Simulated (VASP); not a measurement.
# Cd3O4 (C2/m) in VASP: single point with PBE

Aim: the single point of Cd3O4 with PBE.

All numbers are computed with VASP 6.6.1; they aren't measurements. Logs are shortened: lines on timing, memory, paths and dates and some standing lists are left out, and cuts for length are marked.

## 1. The cell of the first run

The structure is monoclinic, space group C2/m (No. 12). Conventional cell: a = 11.851 Å, b = 3.364 Å, c = 5.718 Å, α = 90.00°, β = 118.46°, γ = 90.00°. Cd (site symmetry m) has 6 O at 2.21 to 2.43 Å within 2.9 Å. Within 2.8 Å of Cd (site symmetry 2/m) lie 6 O at 2.14 to 2.38 Å. O (site symmetry m) has 4 Cd at 2.14 to 2.39 Å within 2.8 Å. Within 3.1 Å of O (site symmetry m) lie 5 Cd at 2.21 to 2.43 Å and 5 O at 2.97 to 3.09 Å.

## 2. Single point, PBE

Input file INCAR:

```
PREC = Accurate
ENCUT = 520
EDIFF = 1E-6
ISMEAR = 0
SIGMA = 0.1
LREAL = False
LASPH = True
NELM = 80
ALGO = Fast
ISIF = 2
LWAVE = False
LCHARG = True
GGA = PE
LELF = True
LVHAR = True
NBANDS = 39
```

Input file KPOINTS:

```
regular mesh
0
Gamma
  12 12 8
```

Input file POSCAR:

```
Cd3O4
1.0
    5.9256920336     -1.6819801975      0.0054874809
    5.9256920336      1.6819801975      0.0054874809
   -2.7293974085      0.0000000000      5.0243445836
Cd O
3 4
Direct
    0.7057888835      0.7057888835      0.7017045885
    0.2942111165      0.2942111165      0.2982954115
    0.0000000000      0.0000000000      0.0000000000
    0.1266940555      0.1266940555      0.4196119762
    0.8733059445      0.8733059445      0.5803880238
    0.6439205350      0.6439205350      0.0104903808
    0.3560794650      0.3560794650      0.9895096192
```

Potentials or basis: VASP PAW PBE potentials, release 64 (Cd, O).

On the command line:

```bash
> cat potpaw_PBE.64/Cd/POTCAR potpaw_PBE.64/O/POTCAR > POTCAR
> mpirun -np 1 vasp_std > vasp.out
```

OUTCAR:

```text
PREC = Accurate
   ENCUT = 520
   EDIFF = 1E-6
   ISMEAR = 0
   LREAL = False
   LASPH = True
   NELM = 80
   ISIF = 2
   GGA = PE

 ion  position               nearest neighbor table
   1  0.706  0.706  0.702-   4 2.21   4 2.21   6 2.21   5 2.39   7 2.43   7 2.43   3 3.07   2 3.40
                             2 3.40   2 3.49   2 3.49
   2  0.294  0.294  0.298-   5 2.21   5 2.21   7 2.21   4 2.39   6 2.43   6 2.43   3 3.07   1 3.40
                             1 3.40   1 3.49   1 3.49
   3  0.000  0.000  0.000-   4 2.14   5 2.14   6 2.38   6 2.38   7 2.38   7 2.38   1 3.07   2 3.07

   4  0.127  0.127  0.420-   3 2.14   1 2.21   1 2.21   2 2.39
   5  0.873  0.873  0.580-   3 2.14   2 2.21   2 2.21   1 2.39
   6  0.644  0.644  0.010-   1 2.21   3 2.38   3 2.38   2 2.43   2 2.43
   7  0.356  0.356  0.990-   2 2.21   3 2.38   3 2.38   1 2.43   1 2.43

  LATTYP: Found a base centered monoclinic cell.
 ALAT       =    11.8513891489
 B/A-ratio  =     0.2838452398
 C/A-ratio  =     0.4824612494
 COS(beta)  =    -0.4765340320

  Lattice vectors:

 A1 = (   5.9256920336,  -1.6819801975,   0.0054874809)
 A2 = (   5.9256920336,   1.6819801975,   0.0054874809)
 A3 = (  -2.7293974085,   0.0000000000,   5.0243445836)

Analysis of symmetry for initial positions (statically):
=====================================================================
 Subroutine PRICEL returns:
 Original cell was already a primitive cell.

 Routine SETGRP: Setting up the symmetry group for a
 base centered monoclinic supercell.

 Subroutine GETGRP returns: Found  4 space group operations
 (whereof  4 operations were pure point group operations)
 out of a pool of  4 trial point group operations.

The static configuration has the point symmetry C_2h.

Analysis of symmetry for dynamics (positions and initial velocities):
=====================================================================
 Subroutine PRICEL returns:
 Original cell was already a primitive cell.

 Routine SETGRP: Setting up the symmetry group for a
 base centered monoclinic supercell.

 Subroutine GETGRP returns: Found  4 space group operations
 (whereof  4 operations were pure point group operations)
 out of a pool of  4 trial point group operations.

The dynamic configuration has the point symmetry C_2h.

 Subroutine INISYM returns: Found  4 space group operations
 (whereof  4 operations are pure point group operations),
 and found     1 'primitive' translations

----------------------------------------------------------------------------------------

                                     Primitive cell

  volume of cell :     100.2046

  direct lattice vectors                    reciprocal lattice vectors
     5.925692034 -1.681980197  0.005487481     0.084335904 -0.297268660  0.045814174
     5.925692034  1.681980197  0.005487481     0.084335904  0.297268660  0.045814174
    -2.729397409  0.000000000  5.024344584    -0.000184220  0.000000000  0.198930860

  length of vectors
     6.159781942  6.159781942  5.717836016     0.312378200  0.312378200  0.198930946

  position of ions in fractional coordinates (direct lattice)
     0.705788883  0.705788883  0.701704589
     0.294211117  0.294211117  0.298295411
     0.000000000  0.000000000  0.000000000
     0.126694056  0.126694056  0.419611976
     0.873305944  0.873305944  0.580388024
     0.643920535  0.643920535  0.010490381
     0.356079465  0.356079465  0.989509619

  ion indices of the primitive-cell ions
   primitive index   ion index
                 1           1
                 2           2
                 3           3
                 4           4
                 5           5
                 6           6
                 7           7

----------------------------------------------------------------------------------------

 KPOINTS: regular mesh

Automatic generation of k-mesh.
 Grid dimensions read from file:
 generate k-points for:   12   12    8

 Generating k-lattice:

  Cartesian coordinates                     Fractional coordinates (reciprocal lattice)
     0.007027992 -0.024772388  0.003817848     0.083333333 -0.000000000  0.000000000
     0.007027992  0.024772388  0.003817848    -0.000000000  0.083333333  0.000000000
    -0.000023027  0.000000000  0.024866358     0.000000000  0.000000000  0.125000000

  Length of vectors
     0.026031517  0.026031517  0.024866368

  Shift w.r.t. Gamma in fractional coordinates (k-lattice)
     0.000000000  0.000000000  0.000000000

 Subroutine IBZKPT returns following result:
 ===========================================

 Found    320 irreducible k-points:

 Following reciprocal coordinates:
            Coordinates               Weight
  0.000000  0.000000  0.000000      1.000000
  0.083333 -0.000000  0.000000      4.000000
  0.166667 -0.000000  0.000000      4.000000
  0.250000 -0.000000  0.000000      4.000000
  0.333333 -0.000000  0.000000      4.000000
  0.416667 -0.000000  0.000000      4.000000
[... 16 lines left out ...]
  0.500000  0.166667  0.000000      4.000000
 -0.416667  0.166667  0.000000      4.000000
 [... further k-points ...]
   k-points           NKPTS =    320   k-points in BZ     NKDIM =    320   number of bands    NBANDS=     39
   number of dos      NEDOS =    301   number of ions     NIONS =      7
   total plane-waves  NPLWV = 110592
   dimension x,y,z NGX =    48 NGY =   48 NGZ =   48
   dimension x,y,z NGXF=    96 NGYF=   96 NGZF=   96
   ions per type =               3   4
   NGX,Y,Z   is equivalent  to a cutoff of  12.95, 12.95, 13.96 a.u.
   NGXF,Y,Z  is equivalent  to a cutoff of  25.91, 25.91, 27.91 a.u.
 SYSTEM =  unknown system
   PREC   = accura    normal or accurate (medium, high low for compatibility)
   ISTART =      0    job   : 0-new  1-cont  2-samecut
   ICHARG =      2    charge: 1-file 2-atom 10-const
   ISPIN  =      1    spin polarized calculation?
   LNONCOLLINEAR =      F non collinear calculations
   LSORBIT =      F    spin-orbit coupling
   LASPH  =      T    aspherical Exc in radial PAW
   ENCUT  =  520.0 eV  38.22 Ry    6.18 a.u.  11.45 11.45 10.63*2*pi/ulx,y,z
   NELM   =     80;   NELMIN=  2; NELMDL= -5     # of ELM steps
   EDIFF  = 0.1E-05   stopping-criterion for ELM
   LREAL  =      F    real-space projection
   EDIFFG = 0.1E-04   stopping-criterion for IOM
   NSW    =      0    number of steps for IOM
   IBRION =     -1    ionic relax: 0-MD 1-quasi-New 2-CG
   NFREE  =      0    steps in history (QN), initial steepest desc. (CG)
   ISIF   =      2    stress and relaxation
   ISYM   =      2    0-nonsym 1-usesym 2-fastsym
   POTIM  = 0.5000    time-step for ionic-motion
   TEBEG  =    0.0;   TEEND  =   0.0 temperature during run
   PSTRESS=    0.0 pullay stress
   NELECT =      60.0000    total number of electrons
   NUPDOWN=      -1.0000    fix difference up-down
   EMIN   =  10.00;   EMAX   =-10.00  energy-range for DOS
   EFERMI =   0.00;   METHOD = LEGACY
   ISMEAR =     0;   SIGMA  =   0.10  broadening in eV -4-tet -1-fermi 0-gaus
   EFERMI_NEDOS =   21; number of points for ismear=-14 and -15
   IALGO  =     68    algorithm
   IMIX   =      4    mixing-type and parameters
     AMIX     =   0.40;   BMIX     =  1.00
     AMIX_MAG =   1.60;   BMIX_MAG =  1.00
  volume/ion in A,a.u.               =      14.31        96.60
  Fermi-wavevector in a.u.,A,eV,Ry     =   1.379842  2.607523 25.904997  1.903964
  Thomas-Fermi vector in A             =   2.504774
   LORBIT       =      0    0 simple, 1 ext, 2 COOP (PROOUT), +10 PAW based schemes
   GGA     = PE    functional components
   LHFCALC =     F    Hartree Fock is set to
   AEXX    =    0.0000 exact exchange contribution
   IVDW    =     0    specifies the selected vdW correction
   LEPSILON=     F    determine dielectric tensor
   LRPA    =     F    only Hartree local field effects (RPA)
 non-spin polarized calculation
 RMM-DIIS sequential band-by-band and
 Gauss-broadening in eV      SIGMA  =   0.10
  energy-cutoff  :      520.00
  volume of cell :      100.20
 maximum number of plane-waves:      2741
 NGX is ok and might be reduce to    48
   NGX = 23   NGY = 23   NGZ = 21

 number of electron      59.9999996 magnetization

 Free energy of the ion-electron system (eV)
  ---------------------------------------------------
  ext. energy  EPLUGINS =         0.00000000
  ---------------------------------------------------
  free energy    TOTEN  =       -26.21147936 eV

  energy without entropy =      -26.16101759  energy(sigma->0) =      -26.18624847

 E-fermi :   0.3872     XC(G=0): -10.6137

 val. band max:        0.3869825442   @ k =  -0.2500   0.0000   0.3750
 cond. band min:       0.3876303911   @ k =  -0.0833  -0.1667   0.2500
 fundamental gap:      0.0006478469
 Fermi energy:         0.3871871116

 k-point     1 :       0.0000    0.0000    0.0000
  band No.  band energies     occupation
      1     -16.6991      2.00000
      2     -15.9575      2.00000
      3     -15.9026      2.00000
      4     -15.7990      2.00000
      5      -6.8944      2.00000
      6      -6.5173      2.00000
[... 31 lines left out ...]
     38      10.2954      0.00000
     39      13.5879      0.00000

 k-point     2 :       0.0833   -0.0000    0.0000
  band No.  band energies     occupation
      1     -16.6689      2.00000
      2     -15.9574      2.00000
      3     -15.9005      2.00000
      4     -15.8008      2.00000
      5      -6.8772      2.00000
      6      -6.5023      2.00000
[... 31 lines left out ...]
     38      10.4251      0.00000
     39      13.0061      0.00000

 k-point     3 :       0.1667   -0.0000    0.0000
  band No.  band energies     occupation
      1     -16.5839      2.00000
      2     -15.9587      2.00000
      3     -15.8948      2.00000
      4     -15.8063      2.00000
      5      -6.8399      2.00000
      6      -6.4675      2.00000
[... 832 lines left out ...]
 k-point    23 :       0.5000    0.1667    0.0000
  band No.  band energies     occupation
      1     -16.2528      2.00000
      2     -16.0484      2.00000
      3     -15.8688      2.00000
      4     -15.8372      2.00000
      5      -6.7540      2.00000
      6      -6.5600      2.00000
[... 31 lines left out ...]
     38      10.9129      0.00000
     39      11.2515      0.00000

 k-point    24 :      -0.4167    0.1667    0.0000
  band No.  band energies     occupation
      1     -16.1533      2.00000
      2     -16.0376      2.00000
      3     -15.8756      2.00000
      4     -15.8469      2.00000
      5      -6.7302      2.00000
      6      -6.5959      2.00000
[... 31 lines left out ...]
     38      10.5896      0.00000
     39      11.1211      0.00000

 [... further k-points ...]

------------------------ aborting loop because EDIFF is reached ----------------------------------------

  FORCE on cell =-STRESS in cart. coord.  units (eV):
  Direction    XX          YY          ZZ          XY          YZ          ZX
  --------------------------------------------------------------------------------------
  -------------------------------------------------------------------------------------
  Total        0.6544549      0.8329578      1.1639278      0.0000000      0.0000000      0.0089096
  in kB       10.4641148     13.3182072     18.6101057      0.0000000      0.0000000      0.1424566
  external PRESSURE =      14.1308092 kB  Pullay stress =       0.0000000 kB

 VOLUME and BASIS-vectors are now :
 -----------------------------------------------------------------------------
  energy-cutoff  :      520.00
  volume of cell :      100.20
      direct lattice vectors                 reciprocal lattice vectors
     5.925692034 -1.681980197  0.005487481     0.084335904 -0.297268660  0.045814174
     5.925692034  1.681980197  0.005487481     0.084335904  0.297268660  0.045814174
    -2.729397409  0.000000000  5.024344584    -0.000184220  0.000000000  0.198930860

 POSITION                                       TOTAL-FORCE (eV/Angst)
 -----------------------------------------------------------------------------------
      6.44934      0.00000      3.53335        -0.015953      0.000000      0.023952
      2.67264      0.00000      1.50197         0.015953      0.000000     -0.023952
      0.00000      0.00000      0.00000         0.000000     -0.000000      0.000000
      0.35621      0.00000      2.10967        -0.021303      0.000000      0.021873
      8.76577      0.00000      2.92565         0.021303      0.000000     -0.021873
      7.60272      0.00000      0.05977        -0.024944      0.000000      0.014241
      1.51927      0.00000      4.97555         0.024944      0.000000     -0.014241
 -----------------------------------------------------------------------------------
    total drift:                               -0.000000      0.000000      0.000000

  FREE ENERGIE OF THE ION-ELECTRON SYSTEM (eV)
  ---------------------------------------------------
  free  energy   TOTEN  =       -26.2114793621 eV

  energy  without entropy=      -26.1610175877  energy(sigma->0) =      -26.18624847
```

Run time: 51 min. Hardware: 1 thread of Oxide Virtual Turin-like, shared host; peak memory 0.98 GiB.

Results:

```yaml
Free_energy: -26.2115 eV
Pressure: 1.4 GPa
Largest_force: 0.031 eV/Å
Band_gap_on_the_k_mesh: zero (bands 30 and 31 overlap by 0.33 eV)
```

Forces on the atoms (eV/Å):
```
Cd  -0.016  0.000  0.024
Cd   0.016  0.000 -0.024
Cd   0.000  0.000  0.000
O   -0.021  0.000  0.022
O    0.021  0.000 -0.022
O   -0.025  0.000  0.014
O    0.025  0.000 -0.014
```

Levels at points of the mesh, in eV from the Fermi level:
```csv
k point,band 28,band 29,band 30,band 31,band 32,band 33
"(0.00, 0.00, 0.00)",-0.53,-0.39,0.07,0.20,1.50,5.95
"(0.50, 0.00, 0.00)",-0.80,-0.69,-0.33,0.11,6.37,6.48
"(0.50, 0.50, 0.00)",-0.04,0.02,0.03,0.25,3.84,4.41
"(0.00, 0.00, 0.50)",-0.81,-0.24,-0.12,0.13,4.35,4.72
"(0.50, 0.00, 0.50)",-0.60,-0.42,-0.20,0.23,6.15,6.19
"(0.50, 0.50, 0.50)",-0.70,-0.31,-0.10,0.00,4.32,4.45
```

Caveat: semilocal functionals underestimate gaps, and a narrow one can read as zero.
